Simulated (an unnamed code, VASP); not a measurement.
## Cross-check of ZrC (ZrC strained to the junction's net) between VASP and the unnamed code

One calculation is typed for both programs; each brings its own data sets. How far apart do they land? The cell is generated by rule, not measured, and may not be a known phase. The structure shown is the end of the unnamed-code relaxation below.

Method: plane waves, with VASP 6.6.1 beside it; PBE, in the unnamed code.

## Step 1: Set-up

The structure is tetragonal, space group I4/mmm (No. 139). Conventional cell: a = 3.253 Å, b = 3.253 Å, c = 4.758 Å, α = 90.00°, β = 90.00°, γ = 90.00°. C has 6 Zr at 2.30 to 2.38 Å nearest. Nearest to Zr lie 6 C at 2.30 to 2.38 Å. Farther neighbours are not listed.

## Step 2: unnamed code: relaxation, PBE

The unnamed code runs on its default PAW (the set named soft_2) files.

This run makes the geometry at which the two programs are then compared.

input.yaml

```yaml
crystal:
  lattice:
    - [3.253, 0.0, 0.0]
    - [0.0, 3.253, 0.0]
    - [0.0, 0.0, 4.7866942971]
  atoms:
    - { symbol: C, position: [0.0, 0.0, 0.0] }
    - { symbol: Zr, position: [0.5, 0.5, 0.0] }
    - { symbol: C, position: [0.5, 0.5, 0.5] }
    - { symbol: Zr, position: [0.0, 0.0, 0.5] }
kpoints:
  mp_grid: { grid: [10, 10, 7] }
scf:
  occupations: { method: fermi_dirac, width: 0.1 }
  max_iter: 150
hamiltonian:
  xc: pbe
relax:
  f_tol: 0.01
  max_steps: 40
  cell: { fix: [a, b, angles] }
```

Started as:

```console
> dft run input.yaml --threads 4 --pin off --max-ram 12288MiB --backend cpu --events-out ev --progress --plain --runs-dir out
```

Numbers of over 12 decimals in the logs are rounded to 6 here.

The log of the run:

```text
Engine: dft, aarch64-unknown-linux-gnu
Pseudopotentials: kind: paw
Pseudopotential: C, paw, valence charge 4, recommended cutoff 420 eV (normal), C.paw
Pseudopotential: Zr, paw, valence charge 12, recommended cutoff 420 eV (normal), Zr.paw
Functional definition: PBE
  parameter kappa = 0.804
  parameter beta = 0.066725
  exchange = pbe_x(kappa = kappa, mu = beta*pi^2/3)
  correlation = pbe_c(beta = beta)
Crystal: 4 atoms, lattice volume = 50.653 Å³
Basis set: ecut = 420 eV, 1007 PW (Γ), exchange–correlation on 48×48×64 points (8 copies of the dense FFT grid, shifted against one another)
Bands: 20, of which v1, the nominal top of the filled ones, is band 16 counted from 1 (15 counted from 0)
Symmetry: 32 space group operations
Space group: I4/mmm (ITA 139), of the structure as read, at distance tolerance 3.7e-5 Å
k-points: 84 of 700
Non-local potential: C, projectors of the file, l = 0: 2, l = 1: 2, l = 2: 1
Non-local potential: Zr, projectors of the file, l = 0: 3, l = 1: 2, l = 2: 2, l = 3: 2
PAW form: soft (Blöchl's): semilocal exchange-correlation on the pseudo side does not see the compensation charge
PAW one-centre angular grid: C, 110 points (default); XC on 64 Gauss nodes
PAW one-centre angular grid: Zr, 590 points (default); XC on 64 Gauss nodes
Initial density: superposition of atomic densities (neutral atoms: chi_scale 0, normalization atom), corrected by the library's trained network
Initial wavefunctions: pseudopotential atomic-orbital guess
Functional: x = pbe(κ = 0.804, μ = 0.219515), c = pbe(β = 0.066725)
SCF iter   1: F=—  HF=-8872.902463 eV  |F-HF|=—  |Δ(HF+E_count)|=         —  Δρ=1.06e-3  dr2=1.96e-4  ethr=1.77e-3  ⟨swp⟩=4.5  Hψ=6694  notcnv=0
preconditioner: auto → Kerker (q_TF=auto, 2.527 Å⁻¹)  [metal: Δε(μ)=0.057 eV  Ē_g=16.667 eV  σ=0.100 eV  W_gap=0.14  n_scr=14 (ndim 8)  ℏωp=27.6 eV  f_vac=0.000  D(μ)=0.62/eV (n_scr^D=2)]
SCF iter   2: F=—  HF=-8872.901445 eV  |F-HF|=—  |Δ(HF+E_count)|=   1.02e-3  Δρ=5.63e-4  dr2=4.79e-5  ethr=6.12e-7  ⟨swp⟩=2.6  Hψ=3868  notcnv=0
SCF iter   3: F=—  HF=-8872.901545 eV  |F-HF|=—  |Δ(HF+E_count)|=   1.00e-4  Δρ=2.21e-4  dr2=8.42e-6  ethr=1.50e-7  ⟨swp⟩=2.0  Hψ=2352  notcnv=0
SCF iter   4: F=—  HF=-8872.901553 eV  |F-HF|=—  |Δ(HF+E_count)|=   7.88e-6  Δρ=2.96e-5  dr2=1.98e-7  ethr=2.63e-8  ⟨swp⟩=2.4  Hψ=2612  notcnv=0
iter 5 did not close the SCF: its close was put off for the readings that it lacked (scf_convergence_deferred on its scf_iter line)
SCF iter   5: F=-8872.901553 eV  HF=-8872.901553 eV  |F-HF|=1.99e-8  |Δ(HF+E_count)|=   2.85e-8  Δρ=1.18e-5  dr2=4.36e-8  ethr=6.19e-10  ⟨swp⟩=2.0  Hψ=2795  notcnv=0
SCF iter   6: F=-8872.901553 eV  HF=-8872.901553 eV  |F-HF|=1.24e-10  |Δ(HF+E_count)|=   2.68e-9  Δρ=2.00e-6  dr2=7.84e-10  ethr=1.36e-10  ⟨swp⟩=2.0  Hψ=5411  notcnv=0
SCF 1 converged in 6 iterations: F = -8872.901553 eV  dr2 = 7.84e-10
  greatest PAW one-centre occupation: 0.996 electrons in one spin orbital (limit 2), on the Zr atom at site 3 (counted from 0), in its partial waves of l = 0
relax step   1: F+E_penalty+E_count = -8872.90155302 eV  Δ(F+E_penalty+E_count) = +0.000e0 eV  max|allowed force component| = 1.639e-30 eV/Å  Δτ_max = 0.0000 Å  P = +7.827 GPa  Ω = 50.653 Å³  fix = [a, b, alpha, beta, gamma]  reactions: a +13.028, b +13.028 GPa  (6 SCF iters, dr2 threshold 1.00e-7 eV, accepted)
[...]
relax step   2: F+E_penalty+E_count = -8872.90412058 eV  Δ(F+E_penalty+E_count) = -2.568e-3 eV  max|allowed force component| = 9.651e-30 eV/Å  Δτ_max = 0.0000 Å  P = +9.724 GPa  Ω = 50.229 Å³  energy of the carried Pulay correction = +5.593e-4 eV  fix = [a, b, alpha, beta, gamma]  reactions: a +14.028, b +14.028 GPa  (5 SCF iters, dr2 threshold 4.00e-7 eV, accepted)
[...]
relax step   3: F+E_penalty+E_count = -8872.90438025 eV  Δ(F+E_penalty+E_count) = -2.597e-4 eV  max|allowed force component| = 3.673e-30 eV/Å  Δτ_max = 0.0000 Å  P = +9.136 GPa  Ω = 50.357 Å³  energy of the carried Pulay correction = +3.899e-4 eV  fix = [a, b, alpha, beta, gamma]  reactions: a +13.722, b +13.722 GPa  (4 SCF iters, dr2 threshold 4.00e-7 eV, accepted)
[...]
relax step   4: F+E_penalty+E_count = -8872.90403814 eV  Δ(F+E_penalty+E_count) = +3.421e-4 eV  max|allowed force component| = 2.453e-30 eV/Å  Δτ_max = 0.0000 Å  P = +9.125 GPa  Ω = 50.357 Å³  fix = [a, b, alpha, beta, gamma]  reactions: a +13.717, b +13.717 GPa  stress off target by 5.75e-2 GPa on what of the cell is left free  SCF on the basis re-selected at this cell (its energy is not comparable with the rows above)  (5 SCF iters)
[...]
relax step   5: F+E_penalty+E_count = -8872.90404767 eV  Δ(F+E_penalty+E_count) = -9.531e-6 eV  max|allowed force component| = 3.538e-30 eV/Å  Δτ_max = 0.0000 Å  P = +9.154 GPa  Ω = 50.351 Å³  energy of the carried Pulay correction = +8.364e-6 eV  fix = [a, b, alpha, beta, gamma]  reactions: a +13.732, b +13.732 GPa  (4 SCF iters, dr2 threshold 8.27e-9 eV, accepted)
[...]
relax step   6: F+E_penalty+E_count = -8872.90404029 eV  Δ(F+E_penalty+E_count) = +7.381e-6 eV  max|allowed force component| = 6.804e-30 eV/Å  Δτ_max = 0.0000 Å  P = +9.154 GPa  Ω = 50.351 Å³  fix = [a, b, alpha, beta, gamma]  reactions: a +13.732, b +13.732 GPa  stress off target by 1.23e-3 GPa on what of the cell is left free  SCF on the basis re-selected at this cell (its energy is not comparable with the rows above)  (4 SCF iters)
basis re-selected at this cell: Δ(F+E_penalty+E_count) = +7.381e-6 eV, ΔP = -0.000 GPa vs the last step (what re-selecting the basis moved, of the pressure what is left beyond the Pulay correction that the steps carried, after the strain that the cell walked since its last selection, with what the two solves' SCF thresholds leave and, on support functions, any second-order correction that the steps lacked; it is no m [...]
SCF converged after 4 iterations
Free energy (F): -8872.904040 eV
Harris-Foulkes:  -8872.904040 eV  (|F-HF|=3.64e-12)
Internal energy: -8872.883753 eV  (E = F + TS)
E sigma→0 (E₀):  -8872.893897 eV
Entropy (-TS):   -0.020287 eV (-5.072 meV/atom)
Fermi energy:    15.413454 eV
--- Per-component energies (eV) ---
  E_band       = -79.733408
  E_kinetic    = 849.807646
  E_local      = -1159.268723  (includes V_loc(G=0)·N_el)
  E_nonlocal   = 209.241010
  E_hartree    = 349.603288
  E_xc         = -424.326416
  E_vxc        = -507.506709  (∫ρ·V_xc dr)
  E_paw        = -6104.325690  (= ΣΔE_a)
  E_vpaw       = -171.213304  (= ΣTr[D̂ρ^β])
  E_aug_tail   = 0.000063  (compensation charges beyond the density's cutoff)
  E_ewald      = -2593.614931
  E_smearing   = -0.020287  (= −TS)
  E_closure    = 0.000000  (closes the sum)
  Σ components = -8872.904040   (vs F -8872.904040, Δ=0.00e0)
--- Forces (eV/Å), atoms counted from 1 ---
  atom   1  C      0.00000000    -0.00000000     0.00000000
  atom   2  Zr     0.00000000    -0.00000000     0.00000000
  atom   3  C      0.00000000    -0.00000000    -0.00000000
  atom   4  Zr     0.00000000    -0.00000000     0.00000000
  max |Σ_I F_I| component: 3.27e-29 eV/Å
--- Stress (GPa, compression-positive) ---
       13.731778      -0.000000      -0.000000
       -0.000000      13.731778       0.000000
       -0.000000       0.000000      -0.001229
  P = ⅓ Tr σ = 9.1541 GPa (91.541 kbar)
--- Relaxed structure (4 steps of the walk, 4 accepted, 2 SCFs on fresh bases) ---
  F+E_penalty+E_count = -8872.90404029 eV   max|allowed force component| = 6.804e-30 eV/Å   (the final SCF, on the basis selected at the relaxed cell)
  cell:  # Å, volume = 50.3505 Å³
    - [3.253, 0, 0.0]
    - [0, 3.253, 0.0]
    - [0.0, 0.0, 4.758123]
  atoms:
    - { symbol: C, position: [0, 0, 0.0] }
    - { symbol: Zr, position: [0.5, 0.5, 0.0] }
    - { symbol: C, position: [0.5, 0.5, 0.500000] }
    - { symbol: Zr, position: [0, 0.0, 0.500000] }
```

Elapsed: 10 s, on 4 threads of Arm Neoverse V2, shared host; peak memory 0.33 GiB.

## Step 3: VASP: single point, PBE

The same cell, functional, mesh and smearing now go to VASP, with its own data sets.

Lines of VASP's logs that name or quote its potential files are left out.

INCAR

```
SYSTEM = ZrC
PREC = Accurate
ENCUT = 600
EDIFF = 1E-06
NELM = 120
ISMEAR = -1
SIGMA = 0.1
LREAL = .FALSE.
ALGO = Normal
GGA = PE
NBANDS = 22
LASPH = .TRUE.
LORBIT = 11
LWAVE = .FALSE.
LCHARG = .FALSE.
ISIF = 2
GGA_COMPAT = .FALSE.
```

POSCAR

```
ZrC
1.0
    3.2530000000      0.0000000000      0.0000000000
    0.0000000000      3.2530000000      0.0000000000
    0.0000000000      0.0000000000      4.7581233450
C Zr
2 2
Direct
    0.0000000000      0.0000000000      0.0000000000
    0.5000000000      0.5000000000      0.5000000000
    0.5000000000      0.5000000000      0.0000000000
    0.0000000000      0.0000000000      0.5000000000
```

KPOINTS

```
Automatic mesh
0
Gamma
10 10 7
0 0 0
```

The projector-augmented-wave data sets are C and Zr_sv (PBE family, release 64).

Started as:

```console
> mpirun -np 1 vasp_std
```

The log of the run:

```text
[banner, memory and clock lines left out]
running    1 mpi-ranks, on    1 nodes
 distrk:  each k-point on    1 cores,    1 groups
 distr:  one band on    1 cores,    1 groups

 POSCAR found type information on POSCAR C Zr
 POSCAR found :  2 types and       4 ions
 LDA part: xc-table for (Slater+PW92), standard interpolation
 POSCAR, INCAR and KPOINTS ok, starting setup
 FFT: planning ... GRIDC
 FFT: planning ... GRID_SOFT
 FFT: planning ... GRID
 WAVECAR not read
 entering main loop
       N       E                     dE             d eps       ncg     rms          rms(c)
DAV:   1     0.283860780816E+03    0.28386E+03   -0.18701E+04  3696   0.165E+03
DAV:   2    -0.204056636477E+02   -0.30427E+03   -0.28897E+03  4196   0.424E+02
DAV:   3    -0.445621732118E+02   -0.24157E+02   -0.23659E+02  6452   0.970E+01
DAV:   4    -0.456558765699E+02   -0.10937E+01   -0.10926E+01  4806   0.191E+01
DAV:   5    -0.456910019025E+02   -0.35125E-01   -0.35123E-01  5592   0.274E+00    0.308E+01
DAV:   6    -0.389346255168E+02    0.67564E+01   -0.36695E+01  4150   0.311E+01    0.124E+01
DAV:   7    -0.388428349634E+02    0.91791E-01   -0.26415E+00  5608   0.779E+00    0.822E+00
DAV:   8    -0.388437111682E+02   -0.87620E-03   -0.21583E-01  4234   0.313E+00    0.748E-01
DAV:   9    -0.388335560788E+02    0.10155E-01   -0.60825E-02  5150   0.106E+00    0.408E-01
DAV:  10    -0.388340903064E+02   -0.53423E-03   -0.45033E-03  4564   0.553E-01    0.152E-01
DAV:  11    -0.388340583374E+02    0.31969E-04   -0.42072E-04  5292   0.131E-01    0.130E-02
DAV:  12    -0.388340509534E+02    0.73841E-05   -0.13937E-05  4640   0.337E-02    0.527E-03
DAV:  13    -0.388340513080E+02   -0.35462E-06   -0.16616E-06  3552   0.957E-03
   1 F= -.38834051E+02 E0= -.38823899E+02  d E =-.203051E-01
```

OUTCAR, selected parts (step 3):

```text
ion  position               nearest neighbor table
   1  0.000  0.000  0.000-   3 2.30   3 2.30   3 2.30   3 2.30   4 2.38   4 2.38
   2  0.500  0.500  0.500-   4 2.30   4 2.30   4 2.30   4 2.30   3 2.38   3 2.38
   3  0.500  0.500  0.000-   1 2.30   1 2.30   1 2.30   1 2.30   2 2.38   2 2.38   4 3.31   4 3.31
                             4 3.31   4 3.31   4 3.31   4 3.31   4 3.31   4 3.31
   4  0.000  0.000  0.500-   2 2.30   2 2.30   2 2.30   2 2.30   1 2.38   1 2.38   3 3.31   3 3.31
                             3 3.31   3 3.31   3 3.31   3 3.31   3 3.31   3 3.31

  LATTYP: Found a simple tetragonal cell.
 ALAT       =     3.2530000000
 C/A-ratio  =     1.4626877790

 Subroutine GETGRP returns: Found 16 space group operations
 (whereof 16 operations were pure point group operations)

The static configuration has the point symmetry D_4h.

 Found     84 irreducible k-points:

   k-points           NKPTS =     84   k-points in BZ     NKDIM =     84   number of bands    NBANDS=     22

   dimension x,y,z NGX =    28 NGY =   28 NGZ =   40
   dimension x,y,z NGXF=    56 NGYF=   56 NGZF=   80

   ENCUT  =  600.0 eV  44.10 Ry    6.64 a.u.   6.50  6.50  9.50*2*pi/ulx,y,z

   NELECT =      32.0000    total number of electrons

 k-points in reciprocal lattice and weights: Automatic mesh
   0.00000000  0.00000000  0.00000000       0.001
   0.10000000  0.00000000  0.00000000       0.006
   0.20000000  0.00000000  0.00000000       0.006
   0.30000000  0.00000000  0.00000000       0.006
   0.40000000  0.00000000  0.00000000       0.006
   0.50000000  0.00000000  0.00000000       0.003
   0.10000000  0.10000000  0.00000000       0.006
   0.20000000  0.10000000  0.00000000       0.011
   0.30000000  0.10000000  0.00000000       0.011
[...]
0.50000000  0.40000000  0.42857143       0.011
   0.50000000  0.50000000  0.42857143       0.003

 average (electrostatic) potential at core
       1 -43.6646       2 -43.6646       3 -72.7354       4 -72.7354

 E-fermi :   9.9944

 k-point     1 :       0.0000    0.0000    0.0000
  band No.  band energies     occupation
    ...
      8     -15.6913      2.00000
      9      -1.4449      2.00000
     10      -0.3174      2.00000
     11       7.7142      2.00000
     12       8.1521      2.00000
     13      10.1853      0.25819
     14      10.1853      0.25819
     15      10.7901      0.00070
     16      10.8500      0.00038
     17      10.9749      0.00011
    ...

 k-point     2 :       0.1000    0.0000    0.0000
  band No.  band energies     occupation
    ...
     11       7.6594      2.00000
     12       7.9451      2.00000
     13       9.7010      1.89898
     14       9.8576      1.59416
     15      10.0664      0.65476
     16      10.1127      0.46881
     17      10.3678      0.04669
     18      11.2941      0.00000
     19      11.5865      0.00000
     20      11.8276      0.00000
    ...

 k-point     3 :       0.2000    0.0000    0.0000
  band No.  band energies     occupation
    ...
     12       7.5267      2.00000
     13       8.5552      2.00000
     14       8.7912      1.99999
     15       8.9329      1.99995
     16       9.1769      1.99944
     17      11.0649      0.00004
     18      11.5770      0.00000
     19      12.3666      0.00000
     20      12.5274      0.00000
     21      13.7008      0.00000
    ...

  Total        4.3780632      4.3780632      0.0422670      0.0000000     -0.0000000     -0.0000000
  in kB      139.3120845    139.3120845      1.3449548      0.0000000     -0.0000000     -0.0000000
  external PRESSURE =      93.3230412 kB  Pullay stress =       0.0000000 kB

  energy-cutoff  :      600.00
  volume of cell :       50.35
      direct lattice vectors                 reciprocal lattice vectors
     3.253000000  0.000000000  0.000000000     0.307408546  0.000000000  0.000000000
     0.000000000  3.253000000  0.000000000     0.000000000  0.307408546  0.000000000
     0.000000000  0.000000000  4.758123345     0.000000000  0.000000000  0.210166893

 POSITION                                       TOTAL-FORCE (eV/Angst)
 -----------------------------------------------------------------------------------
      0.00000      0.00000      0.00000        -0.000000     -0.000000     -0.000000
      1.62650      1.62650      2.37906        -0.000000     -0.000000     -0.000000
      1.62650      1.62650      0.00000         0.000000      0.000000      0.000000
      0.00000      0.00000      2.37906        -0.000000     -0.000000      0.000000
 -----------------------------------------------------------------------------------
    total drift:                                0.000000      0.000000     -0.000000

  FREE ENERGIE OF THE ION-ELECTRON SYSTEM (eV)
  ---------------------------------------------------
  free  energy   TOTEN  =       -38.8340513080 eV

  energy  without entropy=      -38.8137461877  energy(sigma->0) =      -38.82389875

 total charge
# of ion       s       p       d       tot
------------------------------------------
    1        0.889   1.493   0.000   2.382
    2        0.889   1.493   0.000   2.382
    3        2.181   6.052   1.673   9.906
    4        2.181   6.052   1.673   9.906
--------------------------------------------------
tot          6.141  15.090   3.346  24.577

[... 3 further parts left out ...]
```

The run ends at a pressure of 9.33 GPa.

## Step 4: Differences

Known differences besides the potentials themselves: the cutoff is 420 eV in the unnamed code and 600 eV in VASP; the unnamed code's pressure holds a Pulay correction, VASP's none. Total energies have different zeros and are not compared.

Compared:

```
      quantity  unnamed  VASP  difference
pressure (GPa)    9.15  9.33       -0.18
```

## Step 5: Results

```json
{"difference in pressure (single point, PBE)": "-0.18 GPa"}
```

The difference in pressure is -0.18 GPa (single point, PBE), within the 1 GPa picked in this series as the mark of a large difference. How closely two codes agree says nothing of how well the functional describes the real material.

[Lines on the potential files, build, host, timing and source positions are cut from VASP's logs without a mark.]

[Logs are printed without paths, hosts, clocks, repeated set-up lines and the standing remarks that a program may print on its own settings, such as how far it seeks lower states.]

[Hosts, paths, dates, database ids (printed as entryN), source tags and the programs' standing remarks are cut or masked in the printed files.]

[VASP runs that did not converge can be left out without a line of their own.]
